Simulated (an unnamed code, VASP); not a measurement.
Two plane-wave programs on WSeS

The input INCAR:

```
SYSTEM = WSeS
  ALGO = Normal
  DIPOL = 0.5 0.5 0.391
  EDIFF = 1E-6
  ENCUT = 520
  GGA = PE
  IDIPOL = 3
  ISIF = 2
  ISMEAR = 0
  IVDW = 12
  LASPH = .TRUE.
  LCHARG = .TRUE.
  LDIPOL = .TRUE.
  LELF = .TRUE.
  LREAL = .FALSE.
  LVACPOTAV = .TRUE.
  LVHAR = .TRUE.
  LWAVE = .FALSE.
  NBANDS = 35
  NELM = 60
  PREC = Accurate
  SIGMA = 0.05
```

File KPOINTS:

```
k-points
0
G
  9 9 1
  0 0 0
```

The input POSCAR:

```
WSeS
1.0
    3.2215141465      0.0000000000      0.0000000000
   -1.6107570732      2.7899130895      0.0000000000
    0.0000000000      0.0000000000     24.0220196160
W S Se
2 2 2
Direct
    0.0000000000      0.0000000000      0.2588654912
    0.3333333333      0.6666666667      0.5286600343
    0.3333333333      0.6666666667      0.3230789889
    0.6666666667      1.3333333333      0.5928735320
    0.3333333333      0.6666666667      0.1873281294
    0.6666666667      1.3333333333      0.4571226726
```

Input for the unnamed code:

```yaml
crystal:
  lattice:
    - [3.2215141465, 0.0, 0.0]
    - [-1.6107570732, 2.7899130895, 0.0]
    - [0.0, 0.0, 24.022019616]
  atoms:
    - { symbol: W, position: [0.0, 0.0, 0.2588654912] }
    - { symbol: S, position: [0.3333333333, 0.6666666667, 0.3230789889] }
    - { symbol: Se, position: [0.3333333333, 0.6666666667, 0.1873281294] }
    - { symbol: W, position: [0.3333333333, 0.6666666667, 0.5286600343] }
    - { symbol: S, position: [0.6666666667, 1.3333333333, 0.592873532] }
    - { symbol: Se, position: [0.6666666667, 1.3333333333, 0.4571226726] }
basis:
  ecutwfc: 420
kpoints:
  mp_grid: { grid: [9, 9, 1] }
hamiltonian:
  xc: pbe
  dispersion: d3bj
scf:
  occupations: { method: gaussian, width: 0.05 }
output:
  forces: true
  eigenvalues: true
  write_density: true
  write_potential: true
  elf: true
  volumetric_format: npy
efield:
  axis: 3
  dipole_correction: true
  ramp_width: 0.04
```

Alike in both runs: task single point; functional PBE; dispersion D3(BJ); k mesh 9 × 9 × 1; occupations gaussian, width 0.05 eV; no spin polarisation.

|  | VASP | unnamed code |
| --- | --- | --- |
| version | VASP 6.6.1 | unnamed code |
| potentials or method | VASP PAW PBE potentials, release 64 (W_sv, S, Se) | scalar-relativistic, plane waves, PAW |
| plane-wave cutoff (eV) | 520 | 420 |
| valence electrons in the cell | 52 | 72 |

|  | VASP | unnamed code | unnamed code less VASP |
| --- | --- | --- | --- |
| gap on the k mesh at the Fermi level (eV) | 1.20 | 1.18 | -0.028 |
| least direct gap on the mesh (eV) | 1.22 | 1.19 | -0.027 |
| rms of the force components (eV/Å) | 0.034 | 0.021 | -0.0127 |

The two sets of potentials don't hold the same shells in valence. The unnamed code warned: «xc_potential_rough_in_thin_density».

Caveats: spin-orbit coupling is left out, which moves the levels of the heavy elements.

Time and hardware:

- unnamed code: 15 s of wall time on 1 thread of an Arm Neoverse V1, started by `dft run input.yaml --threads 1 --pin off --max-ram 3072MiB --backend cpu --events-out ev --progress --plain --runs-dir out`.

Each time is that of a single run on a shared host, so it is rough. A run may also have computed things that aren't shown. The unnamed code was a development build.
